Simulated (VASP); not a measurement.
Computed with PBEsol GGA, VASP's PBE PAW potentials (set 64) (plane waves; VASP).

The input files of a VASP run:

### INCAR
```
SYSTEM = Ti3SiC2
PREC = Accurate
ENCUT = 400
EDIFF = 1E-6
NELM = 100
ALGO = Normal
LREAL = .FALSE.
LASPH = .TRUE.
ISMEAR = 0
SIGMA = 0.1
GGA = PS
LMAXMIX = 4
LWAVE = .FALSE.
LCHARG = .FALSE.
ISIF = 2
```

File KPOINTS:
```
K-points
0
gamma
8 8 2
0.5 0.5 0.5
```

### POSCAR
```
Ti3SiC2
1
    3.0814910000     0.0000000000     0.0000000000
   -1.5407460000     2.6686490000     0.0000000000
    0.0000000000     0.0000000000    17.7618820000
Ti Si C
6 2 4
Direct
  0.6666670000   0.3333330000   0.3649200000
  0.3333330000   0.6666670000   0.6350800000
  0.3333330000   0.6666670000   0.8649200000
  0.6666670000   0.3333330000   0.1350800000
  0.0000000000   0.0000000000   0.5000000000
  0.0000000000   0.0000000000   0.0000000000
  0.0000000000   0.0000000000   0.7500000000
  0.0000000000   0.0000000000   0.2500000000
  0.3333330000   0.6666670000   0.4275100000
  0.6666670000   0.3333330000   0.5724900000
  0.6666670000   0.3333330000   0.9275100000
  0.3333330000   0.6666670000   0.0724900000
```

POTCAR, in this order: Ti_sv Si C (PBE.64 set). Program: vasp_std.

At this cut-off the stress carries a Pulay error, which pulls relaxed volumes low.

### Question
What does the run give for the energy per atom (σ→0), pressure, largest force, band gap (on the k-mesh)?

### Answer

```yaml
energy per atom (σ→0): -892.6 kJ/mol of atoms
band gap (on the k-mesh): none (metal, semimetal or under 0.01 eV)
pressure: -8.10 GPa
largest_force: 0.00944 Ry/bohr
```

### OSZICAR
```
...
DAV:  11    -0.111028268895E+03   -0.92239E-02   -0.57240E-02  3080   0.149E+00    0.484E-01
DAV:  12    -0.111025760821E+03    0.25081E-02   -0.19294E-02  3152   0.124E+00    0.120E-01
DAV:  13    -0.111025796154E+03   -0.35334E-04   -0.21698E-03  3400   0.341E-01    0.396E-02
DAV:  14    -0.111025799028E+03   -0.28734E-05   -0.35903E-04  3128   0.120E-01    0.185E-02
DAV:  15    -0.111025798278E+03    0.74936E-06   -0.40205E-05  3400   0.370E-02    0.108E-02
DAV:  16    -0.111025796670E+03    0.16087E-05   -0.15497E-05  2840   0.291E-02    0.204E-03
DAV:  17    -0.111025796703E+03   -0.33362E-07   -0.16027E-06  1808   0.106E-02
   1 F= -.11102580E+03 E0= -.11101986E+03  d E =-.118688E-01
```

The structure comes from a computed database's Ti3SiC2 entry. The cell was not relaxed at this level. The run is one of a series of settings (GGA = PS, POTCAR Ti_sv Si C (PBE.64 set) against the base run), some of them coarse on purpose.
